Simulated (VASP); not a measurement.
Output of a VASP run:

File OUTCAR:
```
 ion  position               nearest neighbor table
   1  0.000  0.000  0.000-   2 2.56   3 2.56   3 2.56   2 2.56   3 2.56   2 2.56
   2  0.333  0.667  0.236-   1 2.56   1 2.56   1 2.56
   3  0.667  0.333  0.764-   1 2.56   1 2.56   1 2.56
  LATTYP: Found a hexagonal cell.
 ALAT       =     3.5402146696
 C/A-ratio  =     1.8527386859
 Subroutine PRICEL returns:
 Original cell was already a primitive cell.
 Subroutine GETGRP returns: Found 12 space group operations
The static configuration has the point symmetry D_3d.
The dynamic configuration has the point symmetry D_3d.
 Subroutine INISYM returns: Found 12 space group operations
 Subroutine IBZKPT returns following result:
 Found     50 irreducible k-points:

 Following reciprocal coordinates:
            Coordinates               Weight
  0.000000  0.000000  0.000000      1.000000
  0.100000  0.000000  0.000000      6.000000
  0.200000  0.000000  0.000000      6.000000
  0.300000  0.000000  0.000000      6.000000
  0.400000  0.000000  0.000000      6.000000
  0.500000  0.000000  0.000000      3.000000
  0.100000  0.100000  0.000000      6.000000
  0.200000  0.100000  0.000000     12.000000
  0.300000  0.100000  0.000000     12.000000
  0.400000  0.100000  0.000000     12.000000
  0.200000  0.200000  0.000000      6.000000
  0.300000  0.200000  0.000000     12.000000
  0.400000  0.200000  0.000000      6.000000
  0.300000  0.300000  0.000000      6.000000
  0.000000  0.000000  0.250000      2.000000
  0.100000  0.000000  0.250000      6.000000
  0.000000  0.100000  0.250000      6.000000
  0.200000  0.000000  0.250000      6.000000
  0.000000  0.200000  0.250000      6.000000
  0.300000  0.000000  0.250000      6.000000
  0.000000  0.300000  0.250000      6.000000
  0.400000  0.000000  0.250000      6.000000
  0.000000  0.400000  0.250000      6.000000
  0.500000  0.000000  0.250000      6.000000
  0.100000  0.100000  0.250000     12.000000
  0.200000  0.100000  0.250000     12.000000
 -0.100000  0.300000  0.250000     12.000000
  0.300000  0.100000  0.250000     12.000000
 -0.100000  0.400000  0.250000     12.000000
  0.400000  0.100000  0.250000     12.000000
 -0.100000  0.500000  0.250000     12.000000
  0.200000  0.200000  0.250000     12.000000
  0.300000  0.200000  0.250000     12.000000
 -0.200000  0.500000  0.250000     12.000000
  0.400000  0.200000  0.250000     12.000000
  0.300000  0.300000  0.250000     12.000000
  0.000000  0.000000  0.500000      1.000000
  0.100000  0.000000  0.500000      6.000000
  0.200000  0.000000  0.500000      6.000000
  0.300000  0.000000  0.500000      6.000000
   k-points           NKPTS =     50   k-points in BZ     NKDIM =     50   number of bands    NBANDS=     16
   number of dos      NEDOS =    301   number of ions     NIONS =      3
   total plane-waves  NPLWV =  37632
   dimension x,y,z NGX =    28 NGY =   28 NGZ =   48
   dimension x,y,z NGXF=    56 NGYF=   56 NGZF=   96
   ions per type =               1   2
   PREC   = accura    normal or accurate (medium, high low for compatibility)
   ISTART =      0    job   : 0-new  1-cont  2-samecut
   ICHARG =      2    charge: 1-file 2-atom 10-const
   ISPIN  =      1    spin polarized calculation?
   LNONCOLLINEAR =      F non collinear calculations
   LSORBIT =      F    spin-orbit coupling
   INIWAV =      1    electr: 0-lowe 1-rand  2-diag
   ENCUT  =  480.0 eV  35.28 Ry    5.94 a.u.   6.32  6.32 11.72*2*pi/ulx,y,z
   NELM   =    100;   NELMIN=  2; NELMDL= -5     # of ELM steps
   EDIFF  = 0.1E-06   stopping-criterion for ELM
   LREAL  =      F    real-space projection
   NLSPLINE    = F    spline interpolate recip. space projectors
   LMAXMIX     =    4 max onsite mixed and CHGCAR
   VOSKOWN=      0    Vosko Wilk Nusair interpolation
   EDIFFG = -.1E-01   stopping-criterion for IOM
   NSW    =     40    number of steps for IOM
...
```

File OSZICAR:
```
...
DAV:   4    -0.180904982187E+02    0.53832E-05   -0.39718E-05  2240   0.552E-02    0.667E-03
DAV:   5    -0.180904982359E+02   -0.17150E-07   -0.22031E-06  1784   0.142E-02    0.399E-03
DAV:   6    -0.180904982305E+02    0.53956E-08   -0.58383E-07  2344   0.532E-03
  13 F= -.16213030E+02 E0= -.16212745E+02  d E =-.116387E-01
       N       E                     dE             d eps       ncg     rms          rms(c)
DAV:   1    -0.180895176333E+02    0.98060E-03   -0.58817E-02  1600   0.278E+00    0.210E-01
DAV:   2    -0.180890612864E+02    0.45635E-03   -0.37309E-03  1712   0.484E-01    0.129E-01
DAV:   3    -0.180889381585E+02    0.12313E-03   -0.19643E-03  2256   0.375E-01    0.780E-02
DAV:   4    -0.180888142189E+02    0.12394E-03   -0.97565E-04  2040   0.190E-01    0.217E-02
DAV:   5    -0.180888131599E+02    0.10590E-05   -0.53489E-05  1904   0.486E-02    0.126E-02
DAV:   6    -0.180888140239E+02   -0.86398E-06   -0.75133E-06  2440   0.212E-02    0.610E-03
DAV:   7    -0.180888142837E+02   -0.25976E-06   -0.33652E-07  1800   0.547E-03    0.341E-03
DAV:   8    -0.180888144338E+02   -0.15016E-06   -0.20355E-07  1376   0.438E-03    0.742E-04
DAV:   9    -0.180888144391E+02   -0.52246E-08   -0.36624E-08   840   0.123E-03
  14 F= -.16213273E+02 E0= -.16212962E+02  d E =-.243448E-03
       N       E                     dE             d eps       ncg     rms          rms(c)
DAV:   1    -0.180884767903E+02    0.33764E-03   -0.21585E-03  1600   0.533E-01    0.402E-02
DAV:   2    -0.180884599450E+02    0.16845E-04   -0.13649E-04  1712   0.936E-02    0.246E-02
DAV:   3    -0.180884556045E+02    0.43405E-05   -0.72265E-05  2248   0.723E-02    0.149E-02
DAV:   4    -0.180884509738E+02    0.46307E-05   -0.35697E-05  2056   0.361E-02    0.414E-03
DAV:   5    -0.180884511027E+02   -0.12896E-06   -0.19132E-06  1904   0.914E-03    0.244E-03
DAV:   6    -0.180884512227E+02   -0.11994E-06   -0.24194E-07  1336   0.409E-03    0.104E-03
DAV:   7    -0.180884512605E+02   -0.37870E-07   -0.38664E-08   840   0.177E-03
  15 F= -.16213280E+02 E0= -.16212965E+02  d E =-.250868E-03
       N       E                     dE             d eps       ncg     rms          rms(c)
DAV:   1    -0.180884055312E+02    0.45691E-04   -0.33180E-05  1600   0.662E-02    0.492E-03
DAV:   2    -0.180884052740E+02    0.25724E-06   -0.21928E-06  1736   0.117E-02    0.308E-03
DAV:   3    -0.180884052302E+02    0.43817E-07   -0.11548E-06  1736   0.909E-03    0.185E-03
DAV:   4    -0.180884051418E+02    0.88313E-07   -0.54644E-07  1336   0.451E-03
  16 F= -.16213280E+02 E0= -.16212964E+02  d E =-.250892E-03
       N       E                     dE             d eps       ncg     rms          rms(c)
DAV:   1    -0.180874541379E+02    0.95109E-03   -0.29640E-03  1704   0.686E-01    0.856E-02
DAV:   2    -0.180874834369E+02   -0.29299E-04   -0.26199E-03  2096   0.413E-01    0.770E-02
DAV:   3    -0.180873580688E+02    0.12537E-03   -0.10766E-03  2192   0.214E-01    0.218E-02
DAV:   4    -0.180873506085E+02    0.74604E-05   -0.59151E-05  2224   0.679E-02    0.797E-03
DAV:   5    -0.180873515246E+02   -0.91608E-06   -0.35408E-06  1816   0.180E-02    0.437E-03
DAV:   6    -0.180873522408E+02   -0.71625E-06   -0.93916E-07  2480   0.636E-03    0.142E-03
DAV:   7    -0.180873523670E+02   -0.12618E-06   -0.14337E-07  1072   0.226E-03    0.493E-04
DAV:   8    -0.180873523833E+02   -0.16310E-07   -0.29331E-08   808   0.121E-03
  17 F= -.16213289E+02 E0= -.16212976E+02  d E =-.850584E-05
```

File OUTCAR:
```
------------------------ aborting loop because EDIFF is reached ----------------------------------------
  FORCE on cell =-STRESS in cart. coord.  units (eV):
  Direction    XX          YY          ZZ          XY          YZ          ZX
  --------------------------------------------------------------------------------------
  Total        1.8740059      1.8740061      1.8759169     -0.0000000      0.0000000      0.0000000
  in kB       49.9984641     49.9984688     50.0494514     -0.0000000      0.0000000      0.0000000
  external PRESSURE =       0.0154614 kB  Pullay stress =      50.0000000 kB
  volume of cell :       60.05
      direct lattice vectors                 reciprocal lattice vectors
     1.731368069 -2.998817603 -0.000000000     0.288788969 -0.166732381 -0.000000000
     1.731368069  2.998817603  0.000000000     0.288788969  0.166732381  0.000000000
     0.000000000 -0.000000000  5.783029615    -0.000000000 -0.000000000  0.172919744
  FREE ENERGIE OF THE ION-ELECTRON SYSTEM (eV)
  ---------------------------------------------------
  free  energy   TOTEN  =       -18.0873523833 eV

  energy  without entropy=      -18.0864145392  energy(sigma->0) =      -18.08703977
  enthalpy is  TOTEN    =       -16.2132889397 eV   P V=        1.8740634436

 reached required accuracy - stopping structural energy minimisation
```
(Selected blocks of OUTCAR.)

POSCAR:
```
TiSe2
1
    1.7701073043    -3.0659158563     0.0000000000
    1.7701073043     3.0659158563     0.0000000000
   -0.0000000000     0.0000000000     6.5590926746
Ti Se
1 2
Direct
  0.0000000000   0.0000000000   0.0000000000
  0.3333330000   0.6666670000   0.2361945478
  0.6666670000   0.3333330000   0.7638054522
```

Problem. Reconstruct the remaining input files.

Solution. This is not unique; one that fits is the input of the run itself, PBE GGA, plane waves, VASP's PBE PAW potentials (set 64).

KPOINTS:
```
Automatic mesh
0
Gamma
10 10 4
0 0 0
```

**INCAR**
```
IBRION = 2   ! conjugate gradients
SYSTEM = TiSe2
NSW = 40   ! most ionic steps
LCHARG = .FALSE.
EDIFFG = -0.01   ! ionic stop
ALGO = Normal
PSTRESS = 50   ! kbar
NELM = 100   ! most electronic steps
PREC = Accurate
LMAXMIX = 4
LREAL = .FALSE.
LASPH = .TRUE.
ISMEAR = 1
GGA = PE
EDIFF = 1E-7   ! SCF stop (eV)
ISIF = 3   ! ions, shape and volume
ENCUT = 480
SIGMA = 0.1   ! width (eV)
LWAVE = .FALSE.
```

POTCAR, in this order: Ti_sv Se (PBE.64 set). Program: vasp_std.

Energy and stress use the plane-wave basis of the starting cell. Without a dispersion term in the relaxation, distances and binding between the weakly bound layers, chains or molecules are unreliable, and so is what depends on them.

The compound is TiSe2 in the 1T layered structure. This run relaxes it under an external pressure of 5 GPa. Symmetry was kept, so distortions that lower it aren't found.
